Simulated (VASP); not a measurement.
Level of theory: PBEsol GGA, VASP's PBE PAW potentials (set 64) (plane waves; VASP).

Input for VASP

### KPOINTS
```
Automatic mesh
0
Gamma
12 12 12
0 0 0
```

INCAR:
```
! general
SYSTEM    =  Be2C
PREC      =  Accurate
ENCUT     =  520
LREAL     =  F
LASPH     =  T   ! aspherical one-centre terms

! electronic loop
EDIFF     =  1E-8
NELM      =  100   ! most electronic steps
ALGO      =  Normal   ! blocked Davidson

! smearing
ISMEAR    =  0   ! Gaussian
SIGMA     =  0.01   ! width (eV)

! functional
GGA       =  PS   ! PBEsol

! ions
IBRION    =  8
NSW       =  1   ! most ionic steps

! output
LWAVE     =  F
LCHARG    =  F

! other
LEPSILON  =  T
```

File POSCAR:
```
Be2C
1
    0.0000000000     2.1585273664     2.1585273664
    2.1585273664     0.0000000000     2.1585273664
    2.1585273664     2.1585273664    -0.0000000000
Be C
2 1
Direct
  0.2500000000   0.2500000000   0.2500000000
  0.7500000000   0.7500000000   0.7500000000
  0.0000000000   1.0000000000   1.0000000000
```

POTCAR, in this order: Be C (PBE.64 set). Program: vasp_std.

The run wrote:

**OUTCAR**
```


 HEAD OF MICROSCOPIC STATIC DIELECTRIC TENSOR (INDEPENDENT PARTICLE, excluding Hartree and local field effects)
 ------------------------------------------------------
           7.313614    -0.000000    -0.000000
          -0.000000     7.313614    -0.000000
          -0.000000     0.000000     7.313614
 ------------------------------------------------------

 MACROSCOPIC STATIC DIELECTRIC TENSOR (including local field effects in DFT)
 ------------------------------------------------------
           7.008252    -0.000000    -0.000000
           0.000000     7.008252     0.000000
           0.000000     0.000000     7.008252
 ------------------------------------------------------

 PIEZOELECTRIC TENSOR (including local field effects)  for field in x, y, z        (e  Angst)
          XX          YY          ZZ          XY          YZ          ZX
  --------------------------------------------------------------------------------
  x     0.00000     0.00000     0.00000     0.00000     0.00000     0.00000
  y     0.00000     0.00000     0.00000     0.00000     0.00000     0.00000
  z     0.00000     0.00000     0.00000     0.00000     0.00000     0.00000

 PIEZOELECTRIC TENSOR (including local field effects)  for field in x, y, z        (C/m^2)
          XX          YY          ZZ          XY          YZ          ZX
  --------------------------------------------------------------------------------
  x     0.00000     0.00000     0.00000     0.00000     0.00000     0.00000
  y     0.00000     0.00000     0.00000     0.00000     0.00000     0.00000
  z     0.00000     0.00000     0.00000     0.00000     0.00000     0.00000

 BORN EFFECTIVE CHARGES (including local field effects) (in |e|, cummulative output)
 ---------------------------------------------------------------------------------
 ion    1
    1     1.52869     0.00000     0.00000
    2     0.00000     1.52869     0.00000
    3     0.00000     0.00000     1.52869
 ion    2
    1     1.52869     0.00000     0.00000
    2     0.00000     1.52869     0.00000
    3     0.00000     0.00000     1.52869
 ion    3
    1    -3.05738     0.00000    -0.00000
    2    -0.00000    -3.05738    -0.00000
    3     0.00000    -0.00000    -3.05738
```
(Selected blocks of OUTCAR.)

### OUTCAR
```
 val. band max:        7.7757186148   @ k =   0.0000   0.0000   0.0000

 cond. band min:       8.8392064180   @ k =   0.5000   0.5000   0.0000


 Fermi energy:         7.8956158374

 k-point     1 :       0.0000    0.0000    0.0000
  band No.  band energies     occupation
      1      -7.3206      2.00000
      2       7.7757      2.00000
      3       7.7757      2.00000
      4       7.7757      2.00000
      5      11.8761      0.00000
      6      11.8761      0.00000
      7      11.8761      0.00000
      8      14.5753      0.00000

 k-point     2 :       0.0833    0.0000    0.0000
  band No.  band energies     occupation
      1      -7.2090      2.00000
      2       6.7833      2.00000
      3       7.5511      2.00000
      4       7.5511      2.00000
      5      12.2027      0.00000
      6      12.2027      0.00000
      7      12.5312      0.00000
      8      14.8307      0.00000

 k-point     3 :       0.1667    0.0000    0.0000
  band No.  band energies     occupation
      1      -6.8767      2.00000
      2       4.8859      2.00000
      3       7.0726      2.00000
      4       7.0726      2.00000
      5      12.8586      0.00000
      6      12.8586      0.00000
      7      13.4030      0.00000
      8      15.5540      0.00000

 k-point     4 :       0.2500    0.0000    0.0000
  band No.  band energies     occupation
      1      -6.3347      2.00000
      2       2.8972      2.00000
      3       6.5930      2.00000
      4       6.5930      2.00000
      5      13.2378      0.00000
      6      13.2378      0.00000
      7      13.9987      0.00000
      8      16.3792      0.00000

 k-point     5 :       0.3333    0.0000    0.0000
  band No.  band energies     occupation
      1      -5.6163      2.00000
      2       1.0727      2.00000
      3       6.2239      2.00000
      4       6.2239      2.00000
      5      13.1195      0.00000
      6      13.1195      0.00000
      7      14.4511      0.00000
...
```

The compound is Be2C in the antifluorite structure. It was relaxed first.
